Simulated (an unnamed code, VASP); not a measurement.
# NbZn2 (Zn-Nb-Zn stack, (111) layers) in two plane-wave programs, part 2 of 2

Wanted: the spread between two codes on one cell, functional and k mesh. The cell is taken from a series of runs on this material, whose earlier steps may have relaxed, scaled, displaced or heated it; both programs get it as it stands.

VASP 6.6.1 and the unnamed code.

So far: Starting point; VASP: zone-centre phonons, PBEsol.

**3. The unnamed code: zone-centre phonons, PBEsol**

Level of this step: the unnamed code beside VASP: Kohn-Sham DFT, plane waves, PBEsol (unnamed code).

The unnamed code runs on its PAW soft_1 files.

The same cell, functional, mesh and smearing now go to the unnamed code, which takes its cutoff from its data sets.

Input file input.yaml:

```yaml
crystal:
  lattice:
    - [2.6455013158, -2.5976e-06, 0.0]
    - [-1.3227484083, 2.2910726441, 0.0]
    - [0.0, 0.0, 33.4018855134]
  atoms:
    - { symbol: Zn, position: [0.0, 0.0, 0.16062744] }
    - { symbol: Nb, position: [0.3333333333, 0.6666666667, 0.2365276654] }
    - { symbol: Zn, position: [0.6666666667, 0.3333333333, 0.3124278908] }
  periodic: [true, true, false]
kpoints:
  mp_grid: { grid: [8, 8, 1] }
hamiltonian:
  xc: pbesol
  pseudopotentials: { kind: paw, paw: { folder: soft_1 }, xc_functional: pbe }
scf:
  occupations: { method: methfessel_paxton, width: 0.2 }
output:
  eigenvalues: true
phonons:
  method: dfpt
  qmesh: [2, 2, 1]
  temperatures: { t_max: 1000, t_step: 50 }
  qpath:
    path:
      - [0.0, 0.0, 0.0]
      - [0.5, 0.0, 0.0]
      - [0.33333333, 0.33333333, 0.0]
      - [0.0, 0.0, 0.0]
    npoints: 10
```

Started as:

```bash
> dft run input.yaml --threads 8 --pin off --max-ram 20480MiB --backend cpu --events-out ev --progress --plain --runs-dir out
```

Numbers of over 12 decimals in the logs are rounded to 6 here.

The program printed:

```text
Warning: crystal.symmetry: narrowed to the stabiliser of the run's FFT grids — unitary ops 12 → 6. A phonons.method: dfpt run fills in the rows of the dynamical matrix that it does not solve by its symmetry operations, which is exact only for operations that map its FFT grids onto themselves: filled in by any other, the frequencies could depend on the order in which like atoms are typed, or, by more than the grids' own error, on where the crystal sits among the grids' points. Excluded: 6 operations. The run can therefore solve more perturbations, solve them on more k-points, or both, and cost more. [rest of the remark cut]
Engine: dft, aarch64-unknown-linux-gnu
Pseudopotentials: kind: paw
Pseudopotential: Zn, paw, valence charge 12, recommended cutoff 420 eV (normal), soft_1/Zn.paw
Pseudopotential: Nb, paw, valence charge 13, recommended cutoff 420 eV (normal), soft_1/Nb.paw
Functional definition: PBEsol
  exchange = pbesol_x
  correlation = pbesol_c
Crystal: 3 atoms, lattice volume = 202.450 Å³
Basis set: ecut = 420 eV, 4029 PW (Γ), exchange–correlation on 36×36×450 points (8 copies of the dense FFT grid, shifted against one another)
Bands: 23, of which v1, the nominal top of the filled ones, is band 19 counted from 1 (18 counted from 0)
Symmetry: 12 space group operations
k-points: 10 of 64 (irreducible under 6 space group operations, time reversal used)
Non-local potential: Zn, projectors of the file, l = 0: 2, l = 1: 2, l = 2: 3, l = 3: 1
Non-local potential: Nb, projectors of the file, l = 0: 3, l = 1: 2, l = 2: 2, l = 3: 1
PAW form: soft (Blöchl's): semilocal exchange-correlation on the pseudo side does not see the compensation charge
PAW frozen core: Zn, regenerated for the run's functional, and the local potential with it (the file was generated under x = pbe(κ = 0.804, μ = 0.219515), c = pbe(β = 0.066725))
PAW frozen core: Nb, regenerated for the run's functional, and the local potential with it (the file was generated under x = pbe(κ = 0.804, μ = 0.219515), c = pbe(β = 0.066725))
PAW one-centre angular grid: Zn, 590 points (default); XC on 64 Gauss nodes
PAW one-centre angular grid: Nb, 590 points (default); XC on 64 Gauss nodes
Initial density: superposition of atomic densities (neutral atoms: chi_scale 0, normalization atom)
Initial wavefunctions: pseudopotential atomic-orbital guess
Functional: x = pbesol(κ = 0.804, μ = 0.123457), c = pbesol(β = 0.046)
SCF iter   1: F=—  HF=-11057.604878 eV  |F-HF|=—  |Δ(HF+E_count)|=         —  Δρ=4.37e-2  dr2=1.54e1  ethr=3.10e-3  ⟨swp⟩=17.5  Hψ=2453  notcnv=0
preconditioner: auto → LDOS  [metal: Δε(μ)=0.125 eV  Ē_g=7.211 eV  σ=0.200 eV  W_gap=0.47  n_scr=20 (ndim 8)  ℏωp=14.1 eV  f_vac=0.725  D(μ)=2.93/eV (n_scr^D=16)  β→1.0]
SCF iter   2: F=—  HF=-11057.282066 eV  |F-HF|=—  |Δ(HF+E_count)|=   3.23e-1  S|Δr|=    0.00e0  Δρ=5.42e-2  dr2=3.38e0  ethr=3.10e-3  ⟨swp⟩=4.3  Hψ=770  notcnv=0  defer=1
SCF iter   3: F=—  HF=-11056.088031 eV  |F-HF|=—  |Δ(HF+E_count)|=    1.19e0  S|Δr|=    0.00e0  Δρ=9.72e-3  dr2=5.97e-1  ethr=3.10e-3  ⟨swp⟩=3.1  Hψ=678  notcnv=0  defer=1
SCF iter   4: F=—  HF=-11056.008075 eV  |F-HF|=—  |Δ(HF+E_count)|=   8.00e-2  S|Δr|=    0.00e0  Δρ=4.86e-3  dr2=2.81e-2  ethr=1.61e-3  ⟨swp⟩=2.6  Hψ=561  notcnv=0  defer=1
SCF iter   5: F=—  HF=-11056.008018 eV  |F-HF|=—  |Δ(HF+E_count)|=   5.65e-5  S|Δr|=    0.00e0  Δρ=1.33e-3  dr2=2.78e-3  ethr=7.59e-5  ⟨swp⟩=3.3  Hψ=554  notcnv=0  defer=1
SCF iter   6: F=—  HF=-11056.008948 eV  |F-HF|=—  |Δ(HF+E_count)|=   9.30e-4  S|Δr|=    0.00e0  Δρ=6.57e-4  dr2=8.76e-4  ethr=7.51e-6  ⟨swp⟩=3.1  Hψ=520  notcnv=0  defer=1
SCF iter   7: F=—  HF=-11056.008905 eV  |F-HF|=—  |Δ(HF+E_count)|=   4.31e-5  S|Δr|=    0.00e0  Δρ=1.10e-4  dr2=3.18e-5  ethr=2.37e-6  ⟨swp⟩=3.2  Hψ=522  notcnv=0  defer=1
SCF iter   8: F=—  HF=-11056.008915 eV  |F-HF|=—  |Δ(HF+E_count)|=   1.01e-5  S|Δr|=    0.00e0  Δρ=2.45e-5  dr2=1.19e-6  ethr=8.59e-8  ⟨swp⟩=3.2  Hψ=429  notcnv=0  defer=1
SCF iter   9: F=—  HF=-11056.008897 eV  |F-HF|=—  |Δ(HF+E_count)|=   1.78e-5  S|Δr|=    0.00e0  Δρ=8.25e-6  dr2=8.09e-8  ethr=3.22e-9  ⟨swp⟩=3.6  Hψ=572  notcnv=0  defer=1
SCF iter  10: F=—  HF=-11056.008898 eV  |F-HF|=—  |Δ(HF+E_count)|=   5.34e-7  S|Δr|=    0.00e0  Δρ=1.38e-6  dr2=2.89e-9  ethr=2.19e-10  ⟨swp⟩=3.3  Hψ=566  notcnv=0  defer=1
SCF iter  11: F=—  HF=-11056.008898 eV  |F-HF|=—  |Δ(HF+E_count)|=   4.45e-8  S|Δr|=    0.00e0  Δρ=4.63e-7  dr2=3.71e-10  ethr=7.82e-12  ⟨swp⟩=3.4  Hψ=553  notcnv=0  defer=1
SCF iter  12: F=—  HF=-11056.008898 eV  |F-HF|=—  |Δ(HF+E_count)|=   7.39e-9  S|Δr|=    0.00e0  Δρ=1.20e-7  dr2=4.21e-11  ethr=1.00e-12  ⟨swp⟩=3.7  Hψ=573  notcnv=0  defer=1
SCF iter  13: F=-11056.008898 eV  HF=-11056.008898 eV  |F-HF|=1.40e-9  |Δ(HF+E_count)|=   1.23e-9  S|Δr|=    0.00e0  Δρ=3.91e-8  dr2=1.52e-12  ethr=1.00e-12  ⟨swp⟩=15.9  Hψ=2144  notcnv=0
SCF 1 converged in 13 iterations: F = -11056.008898 eV  dr2 = 1.52e-12
  greatest PAW one-centre occupation: 0.997 electrons in one spin orbital (limit 2), on the Nb atom at site 1 (counted from 0), in its partial waves of l = 0
phonons: the bands overlap, so this run is a metal and interpolates without the dipole-dipole term. If the crystal is really an insulator or semiconductor, its LO-TO splitting is missing
NSCF: frozen V_eff on 10 k-points
NSCF: frozen V_eff on 34 k-points
DFPT response loops at q = (0, 0, 0) (fractional): preconditioner auto → none (partly filled bands, converged f_vac=0.724); β = 0.50; Broyden in place of MSR1
NSCF: frozen V_eff on 68 k-points
DFPT response loops at q = (0, -0.5, 0) (fractional): mixed as the last ones told, above
SCF converged after 13 iterations
Stability not checked: this state was not tested for a lower state beside it, because cold or Methfessel-Paxton smearing, or corrected tetrahedra, fill the levels in a way that the test cannot read (fill_not_monotonic; see scf.lower_state_search)
Free energy (F): -11056.008898 eV
Harris-Foulkes:  -11056.008898 eV  (|F-HF|=1.40e-9)
Internal energy: -11056.002126 eV  (E = F + TS)
E sigma→0 (E₀):  -11056.007205 eV
Entropy (-TS):   -0.006772 eV (-2.257 meV/atom)
Fermi energy:    -5.143749 eV
--- Per-component energies (eV) ---
  E_band       = -649.327256
  E_kinetic    = 672.189969
  E_local      = -125744.629941  (includes V_loc(G=0)·N_el)
  E_nonlocal   = 1733.982224
  E_hartree    = 61972.670609
  E_xc         = -321.009553
  E_vxc        = -303.961572  (∫ρ·V_xc dr)
  E_paw        = -6742.899333  (= ΣΔE_a)
  E_vpaw       = -952.248562  (= ΣTr[D̂ρ^β])
  E_aug_tail   = -0.000465  (compensation charges beyond the density's cutoff)
  E_ewald      = 57371.910942
  E_core_change = 1.783421  (= ΣΔE_core)
  E_smearing   = -0.006772  (= −TS)
  E_closure    = -0.000000  (closes the sum)
  Σ components = -11056.008898   (vs F -11056.008898, Δ=0.00e0)
--- Band table (eV; the first three rows and the last of 10) ---
  k-point 0: bands = [... 15 lower, -11.7255, -9.4425, -7.0345, -6.0985, -4.8903, -4.8903, -0.8419, -0.8339]
  k-point 1: bands = [... 15 lower, -11.6404, -8.7285, -6.5534, -5.9570, -5.5177, -4.1823, -1.8128, -1.1029]
  k-point 2: bands = [... 15 lower, -10.9837, -8.1623, -6.1320, -5.5029, -4.9397, -2.2109, -1.9977, -1.6919]
  k-point 9: bands = [... 15 lower, -6.8467, -6.0333, -5.1541, -5.0579, -3.3618, -2.3318, -2.0936, -1.2030]
--- Phonons (Γ-DFPT): 6 representative perturbations + reference (Σ response iterations 31) ---
  ASR residual: 3.758e-5 → 0.000e0 eV/Å²; symmetrization residual: 3.398e-5 eV/Å²
  The last average, over the group as it would stand without the narrowing to the FFT grids, took up to 3.272e-6 eV/Å² of the zone centre's force constants
  ASR residual per site (eV/Å²): 1.44e-5 3.76e-5 8.34e-6
  Γ frequencies (cm⁻¹): 0.00 0.00 0.00 53.73 53.73 84.79 84.79 105.02 141.34
--- Phonons (arbitrary-q DFPT): 2 irreducible q on the 2×2×1 mesh ---
  q = [0.0000, 0.0000, 0.0000] (star 1, of the zone-centre solve; hermiticity 8.52e-6, symmetrization 4.26e-6, taken by the last average 8.20e-7): -0.00 -0.00 0.00 53.73 53.73 84.79 84.79 105.02 141.34
  q = [0.0000, -0.5000, 0.0000] (star 3, 9 solved perturbations in 267 linear systems a pass and spin channel, the states on 34 of 64 k-point pairs; hermiticity 1.78e-6, symmetrization 8.88e-7, taken by the last average 3.83e-7): -184.75 -162.66 48.69 100.34 117.76 117.87 128.30 184.74 192.87
  sum rule: each row above includes the acoustic sum rule's correction from the zone centre's row sums; it moved no ω² by more than (0.33 cm⁻¹)²
  mesh force constants: q→R imaginary residual 1.91e-17; ASR residual 3.758e-5 → 0.000e0 eV/Å²; symmetrization residual 6.217e-15 eV/Å²
  interpolated dispersion: 31 rows × 9 modes
  density of states and harmonic sums: on the 28×28×1 q-mesh, interpolated from the force constants of a 2×2×1 supercell (no non-analytic term)
  largest difference from the sums on the solved wave vectors: F 1.97e-2 eV, S 2.54e-5 and C_V 1.09e-5 eV/K
  zero-point energy: 0.049192 eV/cell   skipped modes (ω ≤ 0): 185, of them read as no rigid motion or as one in doubt: 182 (2.311e0 modes/cell left out, lowest -184.75 cm⁻¹)   left out of the sums: 2.57e-1 of the cell's modes: C_V's classical limit lies that fraction below 3 k_B per atom; for a crystal, a wire or a layer, F and S can be off by more, and a phonons.interpolated_qmesh denser along its periods is the remedy for the sampling
```

It took 47 s on 8 threads of Arm Neoverse V1, shared host; peak memory 1.1 GiB.

The column dr2 measures how far the density is from self-consistency, as an energy; F and HF (Harris–Foulkes) agree once it is small.

**4. Side by side**

Known differences besides the potentials themselves: the unnamed code cuts the interaction across the vacuum, VASP repeats the sheet without a dipole correction; VASP's run holds the zone centre alone; the cutoff is 420 eV in the unnamed code and 500 eV in VASP; the unnamed code makes its cores anew for this functional, VASP keeps those of its PBE data sets. Total energies have different zeros and are not compared.

Both answers:

| quantity | unnamed code | VASP | difference |
| --- | --- | --- | --- |
| optical mode 1 to 2 (cm⁻¹) | 53.7 | 47.9 | +5.8 |
| optical mode 3 to 4 (cm⁻¹) | 84.8 | 83.9 | +1.03 % |
| optical mode 5 (cm⁻¹) | 105.0 | 104.2 | +0.83 % |
| optical mode 6 (cm⁻¹) | 141.3 | 141.9 | -0.39 % |

Modes are paired by rising frequency, not by their patterns, so a pair may set unlike modes beside each other; they are those without the splitting of longitudinal modes. Where the cell holds vacuum, a pressure given here is an average over it and none of the material.

**5. Outcome**

```yaml
r_m_s_difference_of_the_optical_zone_centre_modes_each_program_s_sorted_by_frequency_zone_centre_phonons_pbesol: 3.4 cm⁻¹
difference_in_optical_mode_3_to_4_zone_centre_phonons_pbesol: +1.0 %
```

**Reading.** The r.m.s. difference of the optical zone-centre modes, each program's sorted by frequency is 3.4 cm⁻¹ (zone-centre phonons, PBEsol). Among the rows given in per cent, the largest difference of the zone-centre phonons, PBEsol pair is in optical mode 3 to 4, +1.0 %. How closely two codes agree says nothing of how well the functional describes the real material.

[Lines on the potential files, build, host, timing and source positions are cut from VASP's logs without a mark.]

[Logs are printed without paths, hosts, clocks, repeated set-up lines and the standing remarks that a program may print on its own settings, such as how far it seeks lower states.]

[Hosts, paths, dates, database ids (printed as entryN), source tags and the programs' standing remarks are cut or masked in the printed files.]

[VASP runs that did not converge can be left out without a line of their own.]
